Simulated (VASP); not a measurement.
An input for Quantum ESPRESSO's pw.x (written as the equivalent of a VASP run, and not itself run):

```
&CONTROL
  calculation = 'scf'
  pseudo_dir = './pseudo'
  outdir = './out'
  tprnfor = .true.
  tstress = .true.
/
&SYSTEM
  ibrav = 0
  nat = 2
  ntyp = 2
  ecutwfc = 88
  occupations = 'smearing'
  smearing = 'gaussian'
  degauss = 0.003675
  input_dft = 'pbe'
/
&ELECTRONS
  conv_thr = 7.3e-09
  electron_maxstep = 100
/
ATOMIC_SPECIES
  Be 9.012 Be.upf
  S 32.060 S.upf
CELL_PARAMETERS angstrom
     0.0000000    2.4390733    2.4390733
     2.4390733    0.0000000    2.4390733
     2.4390733    2.4390733    0.0000000
ATOMIC_POSITIONS crystal
  Be   0.0000000  1.0000000  0.0000000
  S    0.2909992  0.2090008  0.2909992
K_POINTS automatic
  8 8 8 0 0 0
```

Q: Write the VASP files for the same calculation (PBE).

A: This is not unique; one that fits is 
### INCAR
```
ALGO = Normal
EDIFF = 1E-7
ENCUT = 480
GGA = PE
ISIF = 2
ISMEAR = 0
LASPH = .TRUE.
LCHARG = .FALSE.
LREAL = .FALSE.
LWAVE = .FALSE.
NELM = 100
PREC = Accurate
SIGMA = 0.05
SYSTEM = BeS
```

### KPOINTS
```
Automatic mesh
0
Gamma
8 8 8
0 0 0
```

POSCAR:
```
BeS
1
    0.0000000000     2.4390732849     2.4390732849
    2.4390732849     0.0000000000     2.4390732849
    2.4390732849     2.4390732849     0.0000000000
Be S
1 1
Direct
  0.0000000000   1.0000000000   0.0000000000
  0.2909991781   0.2090008219   0.2909991781
```

POTCAR, in this order: Be S (PBE.64 set). Program: vasp_std.

Limits of the translation: the potentials are each code's own (VASP's PAW set, PseudoDojo norm-conserving files in pw.x), so ENCUT and ecutwfc are chosen apart and not converted; conv_thr bounds pw.x's estimated SCF error, while EDIFF bounds the energy change between steps.

The compound is BeS in the zinc blende structure. This cell was strained or had an atom moved on purpose.
